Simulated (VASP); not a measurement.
Level of theory: PBEsol GGA, VASP's PBE PAW potentials (set 64) (plane waves; VASP).

The input files of a VASP run:

**POSCAR**
```
ScB
1.0
  0.0000000000   2.6636621135   2.6636621135
  2.6636621135   0.0000000000   2.6636621135
  2.6636621135   2.6636621135   0.0000000000
Sc B
1 1
direct
  0.0000000000   0.0000000000   1.0000000000
  0.2500000000   0.2500000000   0.2500000000
```

**INCAR**
```
LASPH  =  .TRUE.   ! aspherical one-centre terms
ISIF  =  2
NELM  =  100
PREC  =  Accurate
LORBIT  =  11   ! lm-projected
SYSTEM  =  ScB
ENCUT  =  520   ! plane-wave cut-off (eV)
LMAXMIX  =  4
LREAL  =  .FALSE.
NEDOS  =  601
ALGO  =  Normal
GGA  =  PS   ! PBEsol
ISMEAR  =  -5   ! tetrahedra, Bloechl
LCHARG  =  .TRUE.
EDIFF  =  1E-7   ! SCF stop (eV)
LWAVE  =  .FALSE.
```

File KPOINTS:
```
Automatic mesh
0
Gamma
13 13 13
0 0 0
```

POTCAR, in this order: Sc_sv B (PBE.64 set). Program: vasp_std.

The run wrote:

### OSZICAR
```
       N       E                     dE             d eps       ncg     rms          rms(c)
DAV:   1     0.101051400972E+03    0.10105E+03   -0.64902E+03  1848   0.123E+03
DAV:   2    -0.876454911136E+01   -0.10982E+03   -0.10800E+03  1875   0.379E+02
DAV:   3    -0.136085711453E+02   -0.48440E+01   -0.46697E+01  3036   0.806E+01
DAV:   4    -0.137164903135E+02   -0.10792E+00   -0.10316E+00  2875   0.796E+00
DAV:   5    -0.137183105547E+02   -0.18202E-02   -0.18033E-02  2403   0.810E-01    0.931E+00
DAV:   6    -0.115846005814E+02    0.21337E+01   -0.79741E+00  2949   0.319E+01    0.231E+00
DAV:   7    -0.115711230892E+02    0.13477E-01   -0.23419E-01  3416   0.394E+00    0.124E+00
DAV:   8    -0.115660755317E+02    0.50476E-02   -0.28026E-02  3052   0.236E+00    0.270E-01
DAV:   9    -0.115649651657E+02    0.11104E-02   -0.87521E-03  3143   0.117E+00    0.548E-02
DAV:  10    -0.115649000189E+02    0.65147E-04   -0.66709E-04  3221   0.306E-01    0.482E-02
DAV:  11    -0.115648864345E+02    0.13584E-04   -0.10252E-04  3262   0.138E-01    0.307E-03
DAV:  12    -0.115648874620E+02   -0.10275E-05   -0.21060E-06  3520   0.148E-02    0.116E-03
DAV:  13    -0.115648875476E+02   -0.85622E-07   -0.38772E-08  1560   0.307E-03
   1 F= -.11564888E+02 E0= -.11564888E+02  d E =0.000000E+00
```

### OUTCAR
```
------------------------ aborting loop because EDIFF is reached ----------------------------------------
  FORCE on cell =-STRESS in cart. coord.  units (eV):
  Direction    XX          YY          ZZ          XY          YZ          ZX
  --------------------------------------------------------------------------------------
  Total        0.0160388      0.0160388      0.0160388      0.0000000      0.0000000     -0.0000000
  in kB        0.6798518      0.6798518      0.6798518      0.0000000      0.0000000     -0.0000000
  external PRESSURE =       0.6798518 kB  Pullay stress =       0.0000000 kB
  volume of cell :       37.80
      direct lattice vectors                 reciprocal lattice vectors
     0.000000000  2.663662114  2.663662114    -0.187711496  0.187711496  0.187711496
     2.663662114  0.000000000  2.663662114     0.187711496 -0.187711496  0.187711496
     2.663662114  2.663662114  0.000000000     0.187711496  0.187711496 -0.187711496
 POSITION                                       TOTAL-FORCE (eV/Angst)
 -----------------------------------------------------------------------------------
      0.00000      0.00000      0.00000         0.000000      0.000000      0.000000
      1.33183      1.33183      1.33183        -0.000000     -0.000000     -0.000000
 -----------------------------------------------------------------------------------
    total drift:                               -0.000000     -0.000000      0.000000
  FREE ENERGIE OF THE ION-ELECTRON SYSTEM (eV)
  ---------------------------------------------------
  free  energy   TOTEN  =       -11.5648875476 eV

  energy  without entropy=      -11.5648875476  energy(sigma->0) =      -11.56488755

 total charge

# of ion       s       p       d       tot
------------------------------------------
    1        2.263   6.127   1.146   9.536
    2        0.821   0.890   0.000   1.711
--------------------------------------------------
tot          3.084   7.018   1.146  11.247
```
(Selected blocks of OUTCAR.)

File OUTCAR:
```
 val. band max:        2.0853542590   @ k =   0.2308   0.2308   0.0000

 cond. band min:       2.0790404451   @ k =   0.3077   0.1538   0.0000


 Fermi energy:         2.0744725568

 k-point     1 :       0.0000    0.0000    0.0000
  band No.  band energies     occupation
      1     -46.2309      2.00000
      2     -24.9392      2.00000
      3     -24.9392      2.00000
      4     -24.9392      2.00000
      5      -5.0768      2.00000
      6       1.6777      2.00000
      7       1.6777      2.00000
      8       1.6777      2.00000
      9       5.1741      0.00000
     10       5.1741      0.00000
     11       8.2941      0.00000

 k-point     2 :       0.0769    0.0000    0.0000
  band No.  band energies     occupation
      1     -46.2303      2.00000
      2     -24.9464      2.00000
      3     -24.9403      2.00000
      4     -24.9403      2.00000
      5      -4.9956      2.00000
      6       1.5755      2.00000
      7       1.7101      2.00000
      8       1.7101      2.00000
      9       5.1408      0.00000
     10       5.1408      0.00000
     11       8.4565      0.00000

 k-point     3 :       0.1538    0.0000    0.0000
  band No.  band energies     occupation
      1     -46.2286      2.00000
      2     -24.9660      2.00000
      3     -24.9433      2.00000
      4     -24.9433      2.00000
      5      -4.7610      2.00000
      6       1.3108      2.00000
      7       1.7956      2.00000
      8       1.7956      2.00000
      9       5.0750      0.00000
     10       5.0750      0.00000
     11       8.6054      0.00000

 k-point     4 :       0.2308    0.0000    0.0000
  band No.  band energies     occupation
      1     -46.2262      2.00000
      2     -24.9936      2.00000
      3     -24.9475      2.00000
      4     -24.9475      2.00000
      5      -4.4016      2.00000
      6       0.9695      2.00000
      7       1.9013      2.00000
      8       1.9013      2.00000
      9       5.0535      0.00000
...
```

For a metal the tetrahedron method with Blöchl corrections gives inexact stress and forces.

The structure was generated: ScB was put into the zinc blende type (F-43m), which need not be its known phase. It was relaxed first, which changed the volume by -25 %.
